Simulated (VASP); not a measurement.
SrTe (rock salt) is relaxed at rising pressure, each step from the one before. Symmetry mostly holds the structure type, and other phases were not tried. SrTe is known to turn to the CsCl type under pressure, so the rows at high pressure are for a metastable rock salt phase. The mesh and the smearing change along the series, which can leave a small step in it.

Here is the system:

```xyz
2
Lattice="0.0000 3.2673 3.2673 3.2673 0.0000 3.2673 3.2673 3.2673 0.0000" Properties=species:S:1:pos:R:3 pbc="T T T"
Sr     0.0000     0.0000     0.0000
Te     3.2673     3.2673     3.2673
```

Method: LDA (Ceperley-Alder, Perdew-Zunger), VASP's LDA PAW potentials (set 64) (plane waves; VASP). Numerical set-up: 500 eV cut-off, Γ-centred meshes as listed, Gaussian smearing of 0.050 eV up to 20 GPa and first-order Methfessel-Paxton smearing of 0.1 eV at 30 and 45 GPa, potentials Sr_sv Te.

```json
[
 {"P (GPa)": "0", "V (Å³/atom)": "34.88", "H − H(0) (eV/atom)": "0.000", "space group": "Fm-3m", "k-mesh": "7×7×7"},
 {"P (GPa)": "5", "V (Å³/atom)": "31.51", "H − H(0) (eV/atom)": "1.032", "space group": "Fm-3m", "k-mesh": "7×7×7"},
 {"P (GPa)": "10", "V (Å³/atom)": "29.30", "H − H(0) (eV/atom)": "1.978", "space group": "Fm-3m", "k-mesh": "8×8×8"},
 {"P (GPa)": "20", "V (Å³/atom)": "26.34", "H − H(0) (eV/atom)": "3.706", "space group": "Fm-3m", "k-mesh": "8×8×8"},
 {"P (GPa)": "30", "V (Å³/atom)": "24.32", "H − H(0) (eV/atom)": "5.282", "space group": "Fm-3m", "k-mesh": "11×11×11"},
 {"P (GPa)": "45", "V (Å³/atom)": "22.18", "H − H(0) (eV/atom)": "7.454", "space group": "Fm-3m", "k-mesh": "11×11×11"}
]
```

Pressures at which the relaxation failed are left out.
